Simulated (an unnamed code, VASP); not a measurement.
## Two plane-wave programs on ScGa6Fe6 (a cell with a defect)

```xyz
13
Lattice="0.0645 -0.0335 5.0616 4.1001 -4.1241 2.6138 3.9402 4.0307 -2.5053" Properties=species:S:1:pos:R:3 pbc="T T T"
Fe    6.2203   -0.0477    2.5331
Fe    1.9882    0.0389    2.4865
Fe    2.7247    0.0757    0.0140
Fe    6.0763   -2.0452    3.8775
Fe    2.0898    1.9884    3.7421
Fe    2.0608   -1.9635    1.3080
Ga    3.9905    2.6916    0.0407
Ga    4.0488   -2.8236    5.1746
Ga    5.3757   -0.1385    5.1329
Ga    3.9904   -1.1630    2.5625
Ga    4.0527    1.2155    2.5407
Ga    6.0434    1.9100    1.3693
Sc    0.2185   -0.0440    4.9980
```

The cell was built by a generator and needn't be a form met in nature.

Alike in both runs: task single point; functional PBE; k mesh 4 × 3 × 3; no spin polarisation.

|  | VASP | unnamed code |
| --- | --- | --- |
| version | VASP 6.6.1 | unnamed code |
| potentials or method | VASP PAW PBE potentials, release 64 (Fe, Ga_d, Sc_sv) | PAW plane waves |
| plane-wave cutoff (eV) | 520 | 420 |
| occupations | fermi-dirac, width 0.1 eV | fermi-dirac |
| valence electrons in the cell | 137 | 185 |

The unnamed code gave:

| Item | Value |
| --- | --- |
| pressure (GPa) | 12.8 |
| largest component of the traceless stress (GPa) | 9.91 |
| rms of the force components (eV/Å) | 1.013 |

**Question.** Estimate VASP's values.

**Answer.** Pressure (GPa): 13.1; largest component of the traceless stress (GPa): 9.89; rms of the force components (eV/Å): 1.023.

The two sets of potentials don't hold the same shells in valence.

Caveats: the k mesh is coarse (spacing up to 0.37 Å⁻¹), so the values aren't converged. Spin polarisation is off, so any magnetic state and its effect on volume and gap are missing.
